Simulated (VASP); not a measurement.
Given:

```
CELL_PARAMETERS angstrom
      3.53755     0.00000     0.00000
     -1.76877     3.06361     0.00000
      0.00000     0.00000    10.43151
ATOMIC_POSITIONS crystal
  La 0.00000 0.00000 0.00000
  La 0.00000 0.00000 0.50000
  Al 0.33333 0.66667 0.25000
  Al 0.66667 0.33333 0.75000
```

Method: PBE GGA, VASP's PBE PAW potentials (set 64) (plane waves; VASP). Run with 400 eV cut-off, 11×11×4 Γ-centred mesh, tetrahedra with Blöchl corrections, potentials La Al.

Problem. Tabulate the total density of states (states/eV per cell) up to the Fermi level against energy (eV; zero at the valence-band maximum or, without a gap, the Fermi level).

Solution. 
```
E (eV)  DOS (states/eV)
------  ---------------
-9.99              0.00
-9.63              0.00
-9.27              0.00
-9.00              0.00
-8.64              0.00
-8.28              0.00
-7.92              0.00
-7.56              0.00
-7.20              0.00
-6.93              0.00
-6.57              0.07
-6.21              0.40
-5.85              0.65
-5.49              1.10
-5.22              1.24
-4.86              1.37
-4.50              1.50
-4.14              2.03
-3.78              1.51
-3.42              1.22
-3.15              0.64
-2.79              0.00
-2.43              0.45
-2.07              1.11
-1.71              3.31
-1.35              4.46
-1.08              3.41
-0.72              3.80
-0.36              4.10
0.00               5.47
```
Within 2 eV below the Fermi level the largest weight inside VASP's projection spheres is La d, then Al p.

The structure was generated: LaAl was put into the NiAs type type (P6_3/mmc), which need not be its known phase. It was relaxed first, which changed the volume by -34 %.
